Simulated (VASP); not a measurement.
# LuSe (I4/mmm) in VASP: a series of runs, part 2 of 2

VASP 6.6.1. Earlier steps stand in the parts before.

### 4 Single point, PBEsol (21.96 Å³/atom)

INCAR

```
SYSTEM = LuSe
ALGO = Normal
EDIFF = 1E-7
ENCUT = 520
GGA = PS
ISIF = 2
ISMEAR = 0
LASPH = .True.
LCHARG = .False.
LREAL = .False.
LWAVE = .False.
NBANDS = 22
NELM = 100
PREC = Accurate
SIGMA = 0.15
```

KPOINTS

```
k-points
0
Gamma
  16 16 16
  0 0 0
```

POSCAR

```
LuSe
1.0
    0.0000000000      2.7508093772      2.9018288120
    2.7508093772      0.0000000000      2.9018288120
    2.7508093772      2.7508093772      0.0000000000
Lu Se
1 1
Direct
    0.5000000000      0.5000000000      0.5000000000
    0.0000000000      0.0000000000      0.0000000000
```

Potentials or basis: VASP PAW PBE potentials, release 64 (Lu, Se).

Run with:

```bash
$ cat potpaw_PBE.64/Lu/POTCAR potpaw_PBE.64/Se/POTCAR > POTCAR
$ mpirun -np 1 vasp_std > vasp.out
```

OUTCAR:

```text
SYSTEM = LuSe
   EDIFF = 1E-7
   ENCUT = 520
   GGA = PS
   ISIF = 2
   ISMEAR = 0
   LASPH = .True.
   LREAL = .False.
   NELM = 100
   PREC = Accurate

 ion  position               nearest neighbor table
   1  0.500  0.500  0.500-   2 2.75   2 2.75   2 2.75   2 2.75   2 2.90   2 2.90
   2  0.000  0.000  0.000-   1 2.75   1 2.75   1 2.75   1 2.75   1 2.90   1 2.90

  LATTYP: Found a body centered tetragonal cell.
 ALAT       =     3.8902319287
 C/A-ratio  =     1.4918538869

  Lattice vectors:

 A1 = (  -2.7508093772,   0.0000000000,   2.9018288120)
 A2 = (   2.7508093772,   0.0000000000,   2.9018288120)
 A3 = (   0.0000000000,   2.7508093772,  -2.9018288120)

Analysis of symmetry for initial positions (statically):
=====================================================================
 Subroutine PRICEL returns:
 Original cell was already a primitive cell.

 Routine SETGRP: Setting up the symmetry group for a
 body centered tetragonal supercell.

 Subroutine GETGRP returns: Found 16 space group operations
 (whereof 16 operations were pure point group operations)
 out of a pool of 16 trial point group operations.

The static configuration has the point symmetry D_4h.

Analysis of symmetry for dynamics (positions and initial velocities):
=====================================================================
 Subroutine PRICEL returns:
 Original cell was already a primitive cell.

 Routine SETGRP: Setting up the symmetry group for a
 body centered tetragonal supercell.

 Subroutine GETGRP returns: Found 16 space group operations
 (whereof 16 operations were pure point group operations)
 out of a pool of 16 trial point group operations.

The dynamic configuration has the point symmetry D_4h.

 Subroutine INISYM returns: Found 16 space group operations
 (whereof 16 operations are pure point group operations),
 and found     1 'primitive' translations

----------------------------------------------------------------------------------------

                                     Primitive cell

  volume of cell :      43.9160

  direct lattice vectors                    reciprocal lattice vectors
     0.000000000  2.750809377  2.901828812    -0.181764685  0.181764685  0.172305133
     2.750809377  0.000000000  2.901828812     0.181764685 -0.181764685  0.172305133
     2.750809377  2.750809377  0.000000000     0.181764685  0.181764685 -0.172305133

  length of vectors
     3.998445033  3.998445033  3.890231929     0.309460596  0.309460596  0.309460596

  position of ions in fractional coordinates (direct lattice)
     0.500000000  0.500000000  0.500000000
     0.000000000  0.000000000  0.000000000

  ion indices of the primitive-cell ions
   primitive index   ion index
                 1           1
                 2           2

----------------------------------------------------------------------------------------

 KPOINTS: k-points

Automatic generation of k-mesh.
 Grid dimensions read from file:
 generate k-points for:   16   16   16

 Generating k-lattice:

  Cartesian coordinates                     Fractional coordinates (reciprocal lattice)
    -0.011360293  0.011360293  0.010769071     0.062500000  0.000000000  0.000000000
     0.011360293 -0.011360293  0.010769071     0.000000000  0.062500000  0.000000000
     0.011360293  0.011360293 -0.010769071     0.000000000  0.000000000  0.062500000

  Length of vectors
     0.019341287  0.019341287  0.019341287

  Shift w.r.t. Gamma in fractional coordinates (k-lattice)
     0.000000000  0.000000000  0.000000000

 Subroutine IBZKPT returns following result:
 ===========================================

 Found    349 irreducible k-points:

 Following reciprocal coordinates:
            Coordinates               Weight
  0.000000  0.000000  0.000000      1.000000
  0.062500  0.000000  0.000000      8.000000
  0.125000  0.000000  0.000000      8.000000
  0.187500  0.000000  0.000000      8.000000
  0.250000  0.000000  0.000000      8.000000
  0.312500  0.000000  0.000000      8.000000
[... 16 lines left out ...]
 -0.125000  0.062500  0.000000      8.000000
 -0.062500  0.062500  0.000000      4.000000
 [... further k-points ...]
   k-points           NKPTS =    349   k-points in BZ     NKDIM =    349   number of bands    NBANDS=     22
   number of dos      NEDOS =    301   number of ions     NIONS =      2
   total plane-waves  NPLWV =  27000
   dimension x,y,z NGX =    30 NGY =   30 NGZ =   30
   dimension x,y,z NGXF=    60 NGYF=   60 NGZF=   60
   ions per type =               1   1
   NGX,Y,Z   is equivalent  to a cutoff of  12.47, 12.47, 12.82 a.u.
   NGXF,Y,Z  is equivalent  to a cutoff of  24.95, 24.95, 25.64 a.u.
 SYSTEM =  LuSe
   PREC   = accura    normal or accurate (medium, high low for compatibility)
   ISTART =      0    job   : 0-new  1-cont  2-samecut
   ICHARG =      2    charge: 1-file 2-atom 10-const
   ISPIN  =      1    spin polarized calculation?
   LNONCOLLINEAR =      F non collinear calculations
   LSORBIT =      F    spin-orbit coupling
   LASPH  =      T    aspherical Exc in radial PAW
   ENCUT  =  520.0 eV  38.22 Ry    6.18 a.u.   7.43  7.43  7.23*2*pi/ulx,y,z
   NELM   =    100;   NELMIN=  2; NELMDL= -5     # of ELM steps
   EDIFF  = 0.1E-06   stopping-criterion for ELM
   LREAL  =      F    real-space projection
   EDIFFG = 0.1E-05   stopping-criterion for IOM
   NSW    =      0    number of steps for IOM
   IBRION =     -1    ionic relax: 0-MD 1-quasi-New 2-CG
   NFREE  =      0    steps in history (QN), initial steepest desc. (CG)
   ISIF   =      2    stress and relaxation
   ISYM   =      2    0-nonsym 1-usesym 2-fastsym
   POTIM  = 0.5000    time-step for ionic-motion
   TEBEG  =    0.0;   TEEND  =   0.0 temperature during run
   PSTRESS=    0.0 pullay stress
   NELECT =      31.0000    total number of electrons
   NUPDOWN=      -1.0000    fix difference up-down
   EMIN   =  10.00;   EMAX   =-10.00  energy-range for DOS
   EFERMI =   0.00;   METHOD = LEGACY
   ISMEAR =     0;   SIGMA  =   0.15  broadening in eV -4-tet -1-fermi 0-gaus
   EFERMI_NEDOS =   21; number of points for ismear=-14 and -15
   IALGO  =     38    algorithm
   IMIX   =      4    mixing-type and parameters
     AMIX     =   0.40;   BMIX     =  1.00
     AMIX_MAG =   1.60;   BMIX_MAG =  1.00
  volume/ion in A,a.u.               =      21.96       148.18
  Fermi-wavevector in a.u.,A,eV,Ry     =   1.457654  2.754567 28.909052  2.124755
  Thomas-Fermi vector in A             =   2.574430
   LORBIT       =      0    0 simple, 1 ext, 2 COOP (PROOUT), +10 PAW based schemes
   GGA     = PS    functional components
   LHFCALC =     F    Hartree Fock is set to
   AEXX    =    0.0000 exact exchange contribution
   IVDW    =     0    specifies the selected vdW correction
   LEPSILON=     F    determine dielectric tensor
   LRPA    =     F    only Hartree local field effects (RPA)
 non-spin polarized calculation
 Gauss-broadening in eV      SIGMA  =   0.15
  energy-cutoff  :      520.00
  volume of cell :       43.92
 maximum number of plane-waves:      1203
 NGX is ok and might be reduce to    30
   NGX = 15   NGY = 15   NGZ = 15

 number of electron      30.9999996 magnetization

 Free energy of the ion-electron system (eV)
  ---------------------------------------------------
  ext. energy  EPLUGINS =         0.00000000
  ---------------------------------------------------
  free energy    TOTEN  =       -11.98406555 eV

  energy without entropy =      -11.97263022  energy(sigma->0) =      -11.97834789

 E-fermi :   5.6550     XC(G=0): -11.1769

 val. band max:        5.6486348027   @ k =   0.4375   0.1875   0.0625
 cond. band min:       5.6612281948   @ k =  -0.1875   0.1250   0.3125
 fundamental gap:      0.0125933920
 Fermi energy:         5.6550298763

 k-point     1 :       0.0000    0.0000    0.0000
  band No.  band energies     occupation
      1     -51.7084      2.00000
      2     -22.3830      2.00000
      3     -22.3714      2.00000
      4     -22.3714      2.00000
      5     -10.1657      2.00000
      6      -0.5879      2.00000
[... 14 lines left out ...]
     21       6.5727      0.00000
     22      12.1537      0.00000
[... 552 lines left out ...]
  band No.  band energies     occupation
      1     -51.7079      2.00000
      2     -22.3919      2.00000
      3     -22.3868      2.00000
      4     -22.3705      2.00000
      5     -10.0481      2.00000
      6      -0.6090      2.00000
[... 14 lines left out ...]
     21       7.4472      0.00000
     22      12.6529      0.00000

 [... further k-points ...]

------------------------ aborting loop because EDIFF is reached ----------------------------------------

  FORCE on cell =-STRESS in cart. coord.  units (eV):
  Direction    XX          YY          ZZ          XY          YZ          ZX
  --------------------------------------------------------------------------------------
  -------------------------------------------------------------------------------------
  Total        0.5289456      0.5289456     -1.9976494      0.0000000     -0.0000000      0.0000000
  in kB       19.2974009     19.2974009    -72.8797840      0.0000000     -0.0000000      0.0000000
  external PRESSURE =     -11.4283274 kB  Pullay stress =       0.0000000 kB

 VOLUME and BASIS-vectors are now :
 -----------------------------------------------------------------------------
  energy-cutoff  :      520.00
  volume of cell :       43.92
      direct lattice vectors                 reciprocal lattice vectors
     0.000000000  2.750809377  2.901828812    -0.181764685  0.181764685  0.172305133
     2.750809377  0.000000000  2.901828812     0.181764685 -0.181764685  0.172305133
     2.750809377  2.750809377  0.000000000     0.181764685  0.181764685 -0.172305133

 POSITION                                       TOTAL-FORCE (eV/Angst)
 -----------------------------------------------------------------------------------
      2.75081      2.75081      2.90183         0.000000      0.000000     -0.000000
      0.00000      0.00000      0.00000         0.000000      0.000000      0.000000
 -----------------------------------------------------------------------------------
    total drift:                                0.000000     -0.000000      0.000000

  FREE ENERGIE OF THE ION-ELECTRON SYSTEM (eV)
  ---------------------------------------------------
  free  energy   TOTEN  =       -11.9840655548 eV

  energy  without entropy=      -11.9726302200  energy(sigma->0) =      -11.97834789
```

Run time: 7.6 min. Hardware: 1 thread of Intel Xeon 8259CL, shared host; peak memory 0.47 GiB.

What came out:

* Free energy: -11.9841 eV
* Pressure: -1.1 GPa
* Band gap on the k mesh: zero (an odd number of electrons rules out a gap without spin polarisation)

Caveat: the stress differs along the axes, from -7 to 2 GPa; the PAW data sets were made with another functional, which shifts forces and pressure a little; spin-orbit coupling is left out, which moves the levels of the heavy elements.

### 5 The runs side by side

| cell | gap on the mesh (eV) | pressure (GPa) |
| --- | --- | --- |
| a = 3.979, b = 3.979, c = 3.925 Å, angles 60.4, 60.4, 59.1°, 2 atoms | none | -1.8 |
| a = 3.943, b = 3.943, c = 3.996 Å, angles 59.6, 59.6, 60.9°, 2 atoms | none | -1.7 |
| a = 3.998, b = 3.998, c = 3.890 Å, angles 60.9, 60.9, 58.2°, 2 atoms | none | -1.1 |

Alike in all rows: task single point; level PBEsol; potentials or basis VASP PAW PBE potentials, release 64 (Lu, Se); no spin polarisation; k mesh 16 × 16 × 16; cutoff (eV) 520; smearing gaussian 0.15 eV.

Caveats: the PAW data sets were made with another functional, which shifts forces and pressure a little; spin-orbit coupling is left out, which moves the levels of the heavy elements; the stress differs along the axes, from -4 to 2 GPa (at least some runs); the stress differs along the axes, from -7 to 2 GPa (at least some runs).

Absolute energies hang on the potentials; compare differences alone.

The gap in the log of VASP goes by the Fermi energy; the results here count the filled bands.